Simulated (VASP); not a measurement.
# Si (a cell with a defect) in VASP: notebook, part 3 of 3

VASP 6.6.1.

**6. Single point, PBE**

The input, INCAR:

```
PREC = Accurate
ENCUT = 400
EDIFF = 1E-6
ISMEAR = -1
SIGMA = 0.05
LREAL = False
LASPH = True
NELM = 120
ALGO = Normal
ISIF = 2
LWAVE = False
LCHARG = True
GGA = PE
LELF = True
LVHAR = True
NBANDS = 48
GGA_COMPAT = False
```

The input, KPOINTS:

```
Automatic mesh
0
Gamma
  2 2 2
```

The input, POSCAR:

```
Si
1.0
    0.0000000000      5.4300000000      5.4300000000
    5.4300000000      0.0000000000      5.4300000000
    5.4300000000      5.4300000000      0.0000000000
Si
17
Direct
    0.0346777164      0.0472007366     -0.0110865562
    0.1413996317      0.1762983425      0.1223941068
   -0.0264548803      0.0676703499      0.5165101289
    0.1984530387      0.1241252302      0.6014364641
   -0.1689410681      0.6310773481      0.0383333333
   -0.0181767956      0.7104788214      0.1784530387
    0.0426887661      0.5112707182      0.5151933702
    0.1074769797      0.7060220994      0.6403314917
    0.5452209945     -0.0392173112      0.0523112339
    0.6787108656      0.1190976059      0.1404051565
    0.5925782689      0.0458931860      0.4966482505
    0.6238858195      0.1865561694      0.6730202578
    0.5801104972      0.5130202578      0.0487292818
    0.2658195212      0.7534622468      0.2126519337
    0.5160128913      0.5781123389      0.5287569061
    0.6960773481      0.6635359116      0.6836832413
    0.2476611418      0.4755801105      0.9827624309
```

Potentials or basis: VASP PAW PBE potentials, release 64 (Si).

On the command line:

```sh
cat potpaw_PBE.64/Si/POTCAR > POTCAR
mpirun -np 1 vasp_std > vasp.out
```

Wall time 2.1 min (1 thread of Intel Xeon (Emerald Rapids), shared host); peak memory 0.34 GiB.

The run converged. Its results:

```
Free energy            : -85.1321 eV
Pressure               : 0.3 GPa
Largest force          : 2.422 eV/Å
Band gap on the k mesh : zero (filled and empty bands touch)
```

Forces in eV/Å, atoms in the order of the input:
```
Si  -1.038 -0.105  1.197
Si   0.772  0.867 -0.181
Si  -1.062  0.380  2.144
Si   0.732  0.183  0.367
Si  -0.880 -0.380 -0.235
Si  -0.201  0.272 -0.751
Si  -0.394  0.599  0.456
Si  -0.822  1.179 -1.147
Si   0.454 -0.732  0.394
Si   0.692 -1.013  0.002
Si  -0.214 -0.254 -2.115
Si   1.671 -0.439 -0.171
Si  -0.208  0.421 -0.370
Si  -0.015  0.704  0.477
Si   0.917  0.429 -0.439
Si   0.089 -1.780 -0.432
Si  -0.494 -0.329  0.805
```

Stress tensor (GPa, compression positive):
```
 2.15 -0.66  0.52
-0.66 -0.78  2.00
 0.52  2.00 -0.46
```

Levels at points of the mesh, in eV from the Fermi level:
| k point | band 32 | band 33 | band 34 | band 35 | band 36 | band 37 |
| --- | --- | --- | --- | --- | --- | --- |
| (0.00, 0.00, 0.00) | -0.99 | -0.52 | -0.45 | -0.01 | 0.19 | 0.46 |
| (0.50, 0.00, 0.00) | -0.79 | -0.47 | -0.16 | 0.28 | 0.63 | 0.74 |
| (0.00, 0.50, 0.00) | -0.78 | -0.68 | -0.13 | 0.25 | 0.50 | 0.64 |
| (0.00, 0.00, 0.50) | -0.98 | -0.55 | -0.54 | 0.13 | 0.45 | 0.93 |
| (0.50, 0.50, 0.50) | -0.88 | -0.48 | -0.01 | 0.33 | 0.43 | 0.65 |
| (0.50, 0.50, 0.00) | -1.03 | -0.73 | -0.39 | 0.31 | 0.99 | 1.37 |
| (0.00, 0.50, 0.50) | -0.75 | -0.47 | -0.16 | 0.48 | 0.73 | 1.08 |
| (0.50, 0.00, 0.50) | -0.98 | -0.85 | -0.19 | 0.53 | 1.06 | 1.26 |

Caveat: the k points lie up to 0.50 Å⁻¹ apart; the atoms stand as in a frame of molecular dynamics.

**7. Single point, PBE**

The input, INCAR:

```
PREC = Accurate ; ENCUT = 400
EDIFF = 1E-6 ; ISMEAR = -1
SIGMA = 0.05 ; LREAL = F
LASPH = T ; NELM = 120
ALGO = Normal ; ISIF = 2
LWAVE = F ; LCHARG = T
GGA = PE ; LELF = T
LVHAR = T ; NBANDS = 48
GGA_COMPAT = F
```

The input, KPOINTS:

```
regular mesh
0
Gamma
  2 2 2
```

The input, POSCAR:

```
Si
1.0
    0.0000000000      5.4300000000      5.4300000000
    5.4300000000      0.0000000000      5.4300000000
    5.4300000000      5.4300000000      0.0000000000
Si
17
Direct
   -0.0258655617      0.0633609576      0.0028084715
    0.0566022099      0.1509484346      0.2070994475
   -0.0143001842      0.0206169429      0.5487937385
    0.1002394107      0.1935911602      0.6247513812
   -0.0236740331      0.5663443831      0.0206721915
    0.1312246777      0.7020349908      0.1241528545
   -0.0401473297      0.5835174954      0.4677716390
    0.1579097606      0.6097882136      0.6126795580
    0.4409576427      0.0598158379      0.0635174954
    0.6147974217      0.1482412523      0.1573020258
    0.4771639042      0.0783609576      0.5493922652
    0.6098710866      0.1558747698      0.7055801105
    0.4806721915      0.5485727440      0.0565101289
    0.5985267035      0.6951012891      0.1641252302
    0.5371178637      0.5343922652      0.5329742173
    0.6216298343      0.7007090239      0.6636187845
    0.3344475138      0.4589594843      0.9187753223
```

On the command line:

```sh
cat potpaw_PBE.64/Si/POTCAR > POTCAR
mpirun -np 1 vasp_std > vasp.out
```

Run time: 1.9 min. Hardware: 1 thread of Intel Xeon 8481C, shared host; peak memory 0.34 GiB.

It converged, with:

```yaml
Free_energy: -85.5614 eV
Pressure: 4.9 GPa
Largest_force: 3.260 eV/Å
Band_gap_on_the_k_mesh: zero (bands 34 and 35 overlap by 0.37 eV)
```

Forces in eV/Å, atoms in the order of the input:
```
Si   0.441  0.256  0.956
Si  -1.053 -2.119  2.242
Si   0.022  1.672 -1.992
Si   0.366  0.214  0.631
Si  -0.469 -0.391 -1.118
Si   0.275 -1.575 -0.435
Si  -0.172  2.281 -0.852
Si   1.757 -0.142  0.720
Si   0.400 -0.500 -0.973
Si   2.191  0.614  0.159
Si  -1.095 -0.895 -0.228
Si  -0.860 -0.514  1.110
Si  -1.419  1.432  1.160
Si  -0.417  0.687 -0.163
Si   0.313 -0.318 -0.389
Si   1.036 -0.527 -0.999
Si  -1.316 -0.173  0.171
```

Stress tensor (GPa, compression positive):
```
 4.47  0.41 -2.46
 0.41  4.91  2.13
-2.46  2.13  5.25
```

Levels at points of the mesh, in eV from the Fermi level:
```tsv
k point	band 32	band 33	band 34	band 35	band 36	band 37
(0.00, 0.00, 0.00)	-0.82	-0.47	-0.25	-0.18	-0.11	0.27
(0.50, 0.00, 0.00)	-0.91	-0.73	-0.27	0.50	0.66	0.83
(0.00, 0.50, 0.00)	-1.06	-1.04	-0.26	0.25	0.57	0.63
(0.00, 0.00, 0.50)	-1.03	-0.93	-0.30	0.42	0.55	0.78
(0.50, 0.50, 0.50)	-0.97	-0.69	-0.26	0.41	0.66	0.97
(0.50, 0.50, 0.00)	-1.38	-0.64	0.03	0.66	1.01	1.12
(0.00, 0.50, 0.50)	-1.04	-0.72	-0.06	0.73	0.95	1.11
(0.50, 0.00, 0.50)	-1.40	-0.82	0.18	0.58	0.98	1.24
```

Caveat: the k points lie up to 0.50 Å⁻¹ apart.

**8. Overview**

```csv
cell,gap on the mesh (eV),pressure (GPa),largest force (eV/Å)
"as given, atomic positions A",none,0.7,2.37
"as given, atomic positions B",none,4.2,2.05
"as given, atomic positions C",none,-0.1,2.86
"as given, atomic positions D",none,5.7,2.41
"as given, atomic positions E",none,0.3,2.42
"as given, atomic positions F",none,4.9,3.26
```

Alike in all rows: task single point; level PBE; potentials or basis VASP PAW PBE potentials, release 64 (Si); no spin polarisation; k mesh 2 × 2 × 2; cutoff (eV) 400; smearing fermi-dirac 0.05 eV.

Caveats: all runs use coarse meshes; the atoms stand as in a frame of molecular dynamics (at least some runs).

Total energies depend on the potentials used, so only differences within one code and one set of settings carry meaning.
